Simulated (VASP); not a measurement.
# Settings for Sb: molecular dynamics at constant energy

Sb, R-3m (no. 166), 16 atoms in the cell. PBE, molecular dynamics; PAW potentials Sb (PBE set). VASP 6.6.1.

Wanted: spread of the conserved energy within 1 meV/atom; rise of the mean potential energy above the start within 2 meV/atom; mean pressure within 0.5 GPa.

Ensemble: NVE; Temperature set (K): 1400.

POSCAR:
```
Sb
1.0
    4.3084000000      2.4874558998      7.5160000000
   -4.3084000000      2.4874558998      7.5160000000
    0.0000000000     -4.9749117996      7.5160000000
Sb
16
Direct
    0.3832550000      0.3832550000      0.3832550000
    0.3832550000      0.3832550000      0.8832550000
    0.3832550000      0.8832550000      0.3832550000
    0.3832550000      0.8832550000      0.8832550000
    0.8832550000      0.3832550000      0.3832550000
    0.8832550000      0.3832550000      0.8832550000
    0.8832550000      0.8832550000      0.3832550000
    0.8832550000      0.8832550000      0.8832550000
    0.1167450000      0.1167450000      0.1167450000
    0.1167450000      0.1167450000      0.6167450000
    0.1167450000      0.6167450000      0.1167450000
    0.1167450000      0.6167450000      0.6167450000
    0.6167450000      0.1167450000      0.1167450000
    0.6167450000      0.1167450000      0.6167450000
    0.6167450000      0.6167450000      0.1167450000
    0.6167450000      0.6167450000      0.6167450000
```

The series start from Time step (fs): 3; Electronic threshold (eV): 1e-5; Cutoff (eV): 200; k mesh: 2 × 2 × 2; Precision and projection: Accurate, reciprocal space; Electronic algorithm: Normal; Extrapolation between steps: IWAVPR 12, NELMIN 4. Each series keeps the choices made before it, and each single choice may use up half of a tolerance.

## Time step (fs)

| Time step (fs) | Spread of the conserved energy (meV/atom) | Rise of the mean potential energy above the start (meV/atom) | Mean pressure (GPa) | Time (s) |
|---|---|---|---|---|
| 9 | 1.9 | 86.6 | 3.49 | 60 |
| 6 | 0.8 | 87.4 | 3.45 | 83 |
| 4.5 | 0.4 | 87.8 | 3.43 | 109 |
| 3 | 0.2 | 88.2 | 3.43 | 146 |
| 1.5 (reference) | 0.0 | 88.7 | 3.42 | 286 |

## Electronic threshold (eV)

| Electronic threshold (eV) | Spread of the conserved energy (meV/atom) | Rise of the mean potential energy above the start (meV/atom) | Mean pressure (GPa) | Time (s) |
|---|---|---|---|---|
| 0.001 | 0.4 | 87.8 | 3.43 | 100 |
| 0.0001 | 0.4 | 87.8 | 3.43 | 104 |
| 1e-5 | 0.4 | 87.8 | 3.43 | 109 |
| 1e-6 | 0.4 | 87.8 | 3.43 | 117 |
| 1e-7 (reference) | 0.4 | 87.8 | 3.43 | 139 |

## Cutoff (eV)

| Cutoff (eV) | Spread of the conserved energy (meV/atom) | Rise of the mean potential energy above the start (meV/atom) | Mean pressure (GPa) | Time (s) |
|---|---|---|---|---|
| 150 | 0.4 | 87.9 | 3.43 | 70 |
| 180 | 0.4 | 87.8 | 3.41 | 97 |
| 200 | 0.4 | 87.8 | 3.43 | 100 |
| 230 | 0.4 | 87.8 | 3.48 | 142 |
| 260 | 0.4 | 87.8 | 3.50 | 134 |
| 290 (reference) | 0.4 | 87.8 | 3.51 | 154 |

## k mesh

| k mesh | Spread of the conserved energy (meV/atom) | Rise of the mean potential energy above the start (meV/atom) | Mean pressure (GPa) | Time (s) |
|---|---|---|---|---|
| 1 × 1 × 1 | 0.9 | -57.5 | 15.54 | 38 |
| 2 × 2 × 2 | 0.4 | 87.9 | 3.43 | 70 |
| 3 × 3 × 3 | 0.4 | 88.0 | 3.02 | 126 |
| 4 × 4 × 4 (reference) | 0.4 | 86.2 | 2.79 | 215 |

## Precision and projection

| Precision and projection | Spread of the conserved energy (meV/atom) | Rise of the mean potential energy above the start (meV/atom) | Mean pressure (GPa) | Time (s) |
|---|---|---|---|---|
| Accurate, reciprocal space | 0.4 | 86.2 | 2.79 | 215 |
| Accurate, Auto | 0.4 | 86.2 | 2.79 | 384 |
| Normal, Auto | 0.4 | 86.2 | 2.80 | 167 |
| Single, Auto | 0.5 | 86.2 | 2.80 | 312 |
| Low, On | 0.7 | 87.0 | 2.73 | 145 |

## Electronic algorithm

| Electronic algorithm | Spread of the conserved energy (meV/atom) | Rise of the mean potential energy above the start (meV/atom) | Mean pressure (GPa) | Time (s) |
|---|---|---|---|---|
| Normal | 0.7 | 87.0 | 2.73 | 145 |
| Fast | 0.6 | 87.0 | 2.73 | 150 |
| VeryFast | 0.5 | 86.8 | 2.73 | 138 |
| All | 0.8 | 87.0 | 2.73 | 180 |

## Extrapolation between steps

| Extrapolation between steps | Spread of the conserved energy (meV/atom) | Rise of the mean potential energy above the start (meV/atom) | Mean pressure (GPa) | Time (s) |
|---|---|---|---|---|
| IWAVPR 12, NELMIN 4 | 0.7 | 87.0 | 2.73 | 145 |
| NELMIN 2 | 0.7 | 87.0 | 2.73 | 127 |
| MAXMIX 40 | 0.7 | 87.0 | 2.73 | 152 |
| IWAVPR 11 | 0.4 | 86.8 | 2.73 | 166 |
| IWAVPR 0 | 0.6 | 86.9 | 2.74 | 236 |
| IWAVPR 13 | 0.8 | 87.1 | 2.74 | 155 |

## Question

The rows run from the loosest to the tightest. For each series: choose the loosest value from which every tighter one stays within half of the tolerance; for a choice without an order, such as the algorithm, keep the first row unless others stay within half of the tolerance and are at least 30 % faster, and then take the fastest.

## Answer

- Time step (fs): 4.5
- Electronic threshold (eV): 0.001
- Cutoff (eV): 150
- k mesh: 4 × 4 × 4, the tightest run, since the next looser one already misses (convergence isn't shown beyond it)
- Precision and projection: Low, On
- Electronic algorithm: Normal
- Extrapolation between steps: IWAVPR 12, NELMIN 4

## All choices together

| Input | Spread of the conserved energy (meV/atom) | Rise of the mean potential energy above the start (meV/atom) | Mean pressure (GPa) | Time (s) |
|---|---|---|---|---|
| defaults with a 3 fs step (naive) | 0.7 | -71.5 | 16.44 | 30 |
| chosen settings | 0.7 | 87.0 | 2.73 | 145 |
| reference settings throughout | 0.0 | 87.2 | 2.86 | 1943 |

The chosen settings stay within the tolerance of the reference run, but the reference itself isn't shown to be converged in: k mesh.

## The input

INCAR:
```
GGA = PE ; PREC = Low
ENCUT = 150 ; EDIFF = 0.001
NELMIN = 4 ; NELM = 60
ALGO = Normal ; LREAL = On
LASPH = True ; ISMEAR = -1
SIGMA = 0.06 ; ISYM = 0
LWAVE = False ; LCHARG = False
IBRION = 0 ; NSW = 27
POTIM = 4.5 ; TEBEG = 1400
MDALGO = 1 ; ANDERSEN_PROB = 0.0
ISIF = 2 ; RANDOM_SEED = 421517 0 0
KPAR = 4
```

KPOINTS:
```
Automatic mesh
0
Monkhorst-Pack
  4 4 4
  0 0 0
```

Commands:
```
cat potpaw_PBE.64/Sb/POTCAR > POTCAR
mpirun -np 4 vasp_std > vasp.out
```

Limits: 122 fs of 16 atoms are too short for converged averages.

The chosen input took VASP 6.6.1 145 s on 4 cores (AMD EPYC 9R45 (Zen 5)), a shared host.

## An input that fails: too few electronic steps

It runs to its end, but gives no usable result.

Changed tags against the starting input:
```
- NELMIN = 4
- NELM = 60
+ NELM = 3
```
